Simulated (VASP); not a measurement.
Input:

```yaml
crystal:
  lattice:
    - [1.35352, -2.34437, 0.00000]
    - [1.35352, 2.34437, 0.00000]
    - [0.00000, 0.00000, 4.26302]
  atoms:
    - { symbol: Ru, position: [0.33333, 0.66667, 0.25000] }
    - { symbol: Ru, position: [0.66667, 0.33333, 0.75000] }
```

All values below come from r2SCAN meta-GGA, VASP's PBE PAW potentials (set 64) (plane waves; VASP). Numerical set-up: 480 eV cut-off, 14×14×8 Γ-centred mesh, first-order Methfessel-Paxton smearing of 0.10 eV, potentials Ru_pv.

Each relaxation starts from this cell; other phases were not tried. The cell is not the zero-pressure one at this level: it is already under about 0.55 GPa, so the volume changes below are smaller than those from zero pressure.

Task: The cell is relaxed at 1 GPa. What happens?

Result: The volume per atom goes from 13.53 to 13.51 Å³ (-0.1 %), and the cell becomes a = b = 2.7061 Å, c = 4.2615 Å, α = β = 90.00°, γ = 120.00°, space group P6_3/mmc.

Task: The cell is relaxed at 2 GPa. What happens?

Result: The volume per atom goes from 13.53 to 13.47 Å³ (-0.4 %), and the cell becomes a = 2.704 Å, b = 2.704 Å, c = 4.257 Å, α = 90.00°, β = 90.00°, γ = 120.00°, space group P6_3/mmc.

Failed runs are left out, and for metals the shear rows, which the mesh's noise covers.

The compound is Ru in the hcp structure.
